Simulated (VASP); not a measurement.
These are PW91 GGA, VASP's PBE PAW potentials (set 64) (plane waves; VASP 6.6.1) values and carry that method's errors.

VASP input:

**INCAR**
```
SYSTEM = HfS2
PREC = Accurate; ENCUT = 520; LREAL = F
LASPH = T; ICHARG = 11
EDIFF = 1E-7; NELM = 100; ALGO = Normal
LMAXMIX = 6
ISMEAR = 0; SIGMA = 0.05
GGA = 91
LWAVE = F; LCHARG = F; LORBIT = 11
```

**KPOINTS**
```
k-points along high-symmetry lines
10
Line-mode
Reciprocal
  0.000000   0.000000   0.000000 ! GAMMA
  0.500000   0.000000   0.000000 ! M

  0.500000   0.000000   0.000000 ! M
  0.333333   0.333333   0.000000 ! K

  0.333333   0.333333   0.000000 ! K
  0.000000   0.000000   0.000000 ! GAMMA

  0.000000   0.000000   0.000000 ! GAMMA
  0.000000   0.000000   0.500000 ! A

  0.000000   0.000000   0.500000 ! A
  0.500000   0.000000   0.500000 ! L

  0.500000   0.000000   0.500000 ! L
  0.333333   0.333333   0.500000 ! H

  0.333333   0.333333   0.500000 ! H
  0.000000   0.000000   0.500000 ! A

  0.500000   0.000000   0.500000 ! L
  0.500000   0.000000   0.000000 ! M

  0.333333   0.333333   0.500000 ! H
  0.333333   0.333333   0.000000 ! K
```

### POSCAR
```
HfS2
1
    1.8258623598    -3.1624861556     0.0000000000
    1.8258623598     3.1624861556     0.0000000000
    0.0000000000     0.0000000000     6.9212570255
Hf S
1 2
Direct
  0.0000000000   0.0000000000   0.0000000000
  0.3333330000   0.6666670000   0.2079918505
  0.6666670000   0.3333330000   0.7920081495
```

POTCAR, in this order: Hf_pv S (PBE.64 set). Program: vasp_std. Read from the step before: CHGCAR.

The resulting files:

**OSZICAR**
```
       N       E                     dE             d eps       ncg     rms          rms(c)
DAV:   1     0.916744948432E+02    0.91674E+02   -0.11026E+04  2860   0.127E+03
DAV:   2    -0.164067815377E+02   -0.10808E+03   -0.10607E+03  3575   0.248E+02
DAV:   3    -0.222947285638E+02   -0.58879E+01   -0.58139E+01  3715   0.518E+01
DAV:   4    -0.223958085465E+02   -0.10108E+00   -0.10103E+00  3579   0.750E+00
DAV:   5    -0.223983301417E+02   -0.25216E-02   -0.25212E-02  3888   0.109E+00
DAV:   6    -0.223984268648E+02   -0.96723E-04   -0.96716E-04  3759   0.199E-01
DAV:   7    -0.223984303337E+02   -0.34689E-05   -0.34686E-05  3959   0.311E-02
DAV:   8    -0.223984304812E+02   -0.14754E-06   -0.14755E-06  3260   0.538E-03
DAV:   9    -0.223984304880E+02   -0.67134E-08   -0.66694E-08  3378   0.107E-03
   1 F= -.22398430E+02 E0= -.22398430E+02  d E =-.619839E-11
```

**OUTCAR**
```
 val. band max:        1.5606727340   @ k =   0.0000   0.0000   0.0000

 cond. band min:       2.8388333298   @ k =   0.5000   0.0000   0.5000



 k-point     1 :       0.0000    0.0000    0.0000
  band No.  band energies     occupation
      1     -28.9808      2.00000
      2     -28.8718      2.00000
      3     -28.8718      2.00000
      4     -11.1879      2.00000
      5      -9.7582      2.00000
      6      -2.5530      2.00000
      7      -1.0464      2.00000
      8      -1.0464      2.00000
      9       1.0629      2.00000
     10       1.5607      2.00000
     11       1.5607      2.00000
     12       3.6266      0.00000
     13       3.6266      0.00000
     14       4.2949      0.00000
     15       6.8531      0.00000

 k-point     2 :       0.0556    0.0000    0.0000
  band No.  band energies     occupation
      1     -28.9798      2.00000
      2     -28.8774      2.00000
      3     -28.8730      2.00000
      4     -11.1527      2.00000
      5      -9.7617      2.00000
      6      -2.5129      2.00000
      7      -1.1142      2.00000
      8      -1.0273      2.00000
      9       1.1228      2.00000
     10       1.3186      2.00000
     11       1.4669      2.00000
     12       3.6579      0.00000
     13       3.7432      0.00000
     14       4.3548      0.00000
     15       6.9684      0.00000

 k-point     3 :       0.1111    0.0000    0.0000
  band No.  band energies     occupation
      1     -28.9767      2.00000
      2     -28.8935      2.00000
      3     -28.8766      2.00000
      4     -11.0499      2.00000
      5      -9.7718      2.00000
      6      -2.3965      2.00000
      7      -1.2752      2.00000
      8      -0.9740      2.00000
      9       0.7473      2.00000
     10       1.2451      2.00000
     11       1.2492      2.00000
     12       3.6395      0.00000
     13       4.0292      0.00000
     14       4.5328      0.00000
     15       6.7446      0.00000

...
```

The density is held fixed in this step, so its total energy and stress have no physical meaning. Without a dispersion term in the relaxation, distances and binding between the weakly bound layers, chains or molecules are unreliable, and so is what depends on them. Unless said otherwise, spin-orbit coupling is left out, though it shifts the bands of the heavy elements here.

The compound is HfS2 in the 1T layered structure. It was relaxed first, which changed the volume by +20 %.
